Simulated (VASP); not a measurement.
**A VASP 6.6.1 single-point calculation on CsSrBr$_{3}$**

INCAR

```
LWAVE = .FALSE.
LCHARG = .FALSE.
LASPH = .FALSE.
ISIF = 2
IBRION = -1
SIGMA = 0.1
ENCUT = 520
NBANDS = 28
PREC = Accurate
GGA = PE
EDIFF = 1E-7
LREAL = .FALSE.
ISMEAR = 0
NSW = 0
ADDGRID = .TRUE.
NELM = 51
```

KPOINTS

```
KPOINTS created by Atomic Simulation Environment
0
Gamma
4 4 4
0 0 0
```

POSCAR

```
Cs Sr Br
 1.0000000000000000
     6.0536296592000003    0.0000000000000000    0.0000000000000000
     0.0000000000000000    6.0536296592000003    0.0000000000000000
     0.0000000000000000    0.0000000000000000    6.0536296592000003
 Cs  Sr  Br
   1   1   3
Cartesian
  0.0000000000000000  0.0000000000000000  0.0000000000000000
  3.0268148296000001  3.0268148296000001  3.0268148296000001
  3.0268148296000001  3.0268148296000001  0.0000000000000000
  3.0268148296000001  0.0000000000000000  3.0268148296000001
  0.0000000000000000  3.0268148296000001  3.0268148296000001
```

The recommended PBE PAW datasets give the neutral cell 40 valence electrons.

Command

```
mpirun -np 1 vasp_std
```

OSZICAR

```
N       E                     dE             d eps       ncg     rms          rms(c)
DAV:   1     0.281394739173E+03    0.28139E+03   -0.16700E+04   560   0.119E+03
DAV:   2     0.956715273030E+01   -0.27183E+03   -0.26548E+03   756   0.231E+02
DAV:   3    -0.172413226081E+02   -0.26808E+02   -0.26747E+02   776   0.729E+01
DAV:   4    -0.179516196351E+02   -0.71030E+00   -0.70922E+00   984   0.110E+01
DAV:   5    -0.179649008117E+02   -0.13281E-01   -0.13280E-01   760   0.761E-01    0.153E+01
DAV:   6    -0.175572640061E+02    0.40764E+00   -0.75247E-01   684   0.316E+00    0.941E+00
DAV:   7    -0.175132188134E+02    0.44045E-01   -0.69404E-01   756   0.333E+00    0.128E+00
DAV:   8    -0.175070344595E+02    0.61844E-02   -0.77289E-02   744   0.108E+00    0.356E-01
DAV:   9    -0.175074273358E+02   -0.39288E-03   -0.30172E-03   784   0.259E-01    0.117E-01
DAV:  10    -0.175076942630E+02   -0.26693E-03   -0.24425E-03   752   0.223E-01    0.800E-02
DAV:  11    -0.175077333874E+02   -0.39124E-04   -0.29691E-04   848   0.703E-02    0.319E-02
DAV:  12    -0.175077425163E+02   -0.91289E-05   -0.13591E-05   768   0.187E-02    0.771E-03
DAV:  13    -0.175077444726E+02   -0.19563E-05   -0.33108E-06   748   0.798E-03    0.488E-03
DAV:  14    -0.175077448032E+02   -0.33055E-06   -0.42323E-07   644   0.299E-03    0.843E-04
DAV:  15    -0.175077449097E+02   -0.10652E-06   -0.60651E-08   552   0.131E-03    0.533E-04
DAV:  16    -0.175077449172E+02   -0.75370E-08   -0.13216E-08   420   0.508E-04
   1 F= -.17507745E+02 E0= -.17507745E+02  d E =-.323583E-14
```

From OUTCAR

```
k-points           NKPTS =     10   k-points in BZ     NKDIM =     10   number of bands    NBANDS=     28

   NELECT =      40.0000    total number of electrons

   dimension x,y,z NGX =    48 NGY =   48 NGZ =   48
   dimension x,y,z NGXF=    96 NGYF=   96 NGZF=   96

  energy-cutoff  :      520.00
  volume of cell :      221.84
      direct lattice vectors                 reciprocal lattice vectors
     6.053629659  0.000000000  0.000000000     0.165190151  0.000000000  0.000000000
     0.000000000  6.053629659  0.000000000     0.000000000  0.165190151  0.000000000
     0.000000000  0.000000000  6.053629659     0.000000000  0.000000000  0.165190151

 k-points in reciprocal lattice and weights: KPOINTS created by Atomic Simulation Env
   0.00000000  0.00000000  0.00000000       0.016
   0.25000000  0.00000000  0.00000000       0.094
   0.50000000  0.00000000  0.00000000       0.047
   0.25000000  0.25000000  0.00000000       0.188
   0.50000000  0.25000000  0.00000000       0.188
   0.50000000  0.50000000  0.00000000       0.047
   0.25000000  0.25000000  0.25000000       0.125
   0.50000000  0.25000000  0.25000000       0.188
   ...

 E-fermi :  -0.8233

 k-point     1 :       0.0000    0.0000    0.0000
  band No.  band energies     occupation
      1     -34.5569      2.00000
      2     -21.3713      2.00000
      3     -16.6130      2.00000
      4     -16.6130      2.00000
      5     -16.6130      2.00000
      6     -14.0195      2.00000
      7     -13.8487      2.00000
      8     -13.8487      2.00000
      9      -8.1484      2.00000
     10      -8.1484      2.00000
     11      -8.1484      2.00000
     12      -2.5420      2.00000
     13      -2.5420      2.00000
     14      -2.5420      2.00000
     15      -1.7689      2.00000
     16      -1.7689      2.00000
     17      -1.7689      2.00000
     18      -1.5743      2.00000
     19      -1.5743      2.00000
     20      -1.5743      2.00000
     21       2.7870      0.00000
     22       3.7891      0.00000
     23       3.7891      0.00000
     24       3.7891      0.00000
     25       4.3582      0.00000
     26       4.3582      0.00000
     27       5.3436      0.00000
     28       5.4764      0.00000

 k-point     2 :       0.2500    0.0000    0.0000
  band No.  band energies     occupation
      1     -34.5568      2.00000
      2     -21.3710      2.00000
      3     -16.6650      2.00000
      4     -16.6128      2.00000
      5     -16.6128      2.00000
      6     -13.9822      2.00000
      7     -13.8480      2.00000
      8     -13.7779      2.00000
      9      -8.1469      2.00000
     10      -8.1455      2.00000
     11      -8.1455      2.00000
     12      -2.7290      2.00000
     13      -2.4959      2.00000
     14      -2.4959      2.00000
     15      -1.9369      2.00000
     16      -1.8623      2.00000
     17      -1.8623      2.00000
     18      -1.8224      2.00000
     19      -1.6320      2.00000
     20      -1.6320      2.00000
     21       3.3720      0.00000
     22       3.9004      0.00000
     23       4.2752      0.00000
     24       4.2752      0.00000
     25       4.6236      0.00000
     26       4.7488      0.00000
     27       5.4319      0.00000
     28       5.4811      0.00000

 ...

  Total       -0.2748659     -0.2748659     -0.2748659      0.0000000      0.0000000     -0.0000000
  in kB       -1.9851070     -1.9851070     -1.9851070      0.0000000      0.0000000     -0.0000000
  external PRESSURE =      -1.9851070 kB  Pullay stress =       0.0000000 kB

 POSITION                                       TOTAL-FORCE (eV/Angst)
 -----------------------------------------------------------------------------------
      0.00000      0.00000      0.00000         0.000000      0.000000      0.000000
      3.02681      3.02681      3.02681         0.000000      0.000000      0.000000
      3.02681      3.02681      0.00000         0.000000      0.000000      0.000000
      3.02681      0.00000      3.02681         0.000000      0.000000      0.000000
      0.00000      3.02681      3.02681         0.000000      0.000000      0.000000
 -----------------------------------------------------------------------------------
    total drift:                                0.000000     -0.000000     -0.000000

  FREE ENERGIE OF THE ION-ELECTRON SYSTEM (eV)
  ---------------------------------------------------
  free  energy   TOTEN  =       -17.5077449172 eV

  energy  without entropy=      -17.5077449172  energy(sigma->0) =      -17.50774492
```

It converged. Results: gap between bands v and c on the k mesh 4.14 eV; least direct gap on the k mesh 4.36 eV; pressure -0.2 GPa. Band v is the last that the valence electrons fill when counted band by band, and c is the next.

On sound settings PBE gives a gap of 4.14 eV on its mesh and a pressure of -0.2 GPa for the intended cell.

The run took about 100 s on one core of a shared host (Intel Xeon Platinum 8488C) and held 0.49 GiB at most.
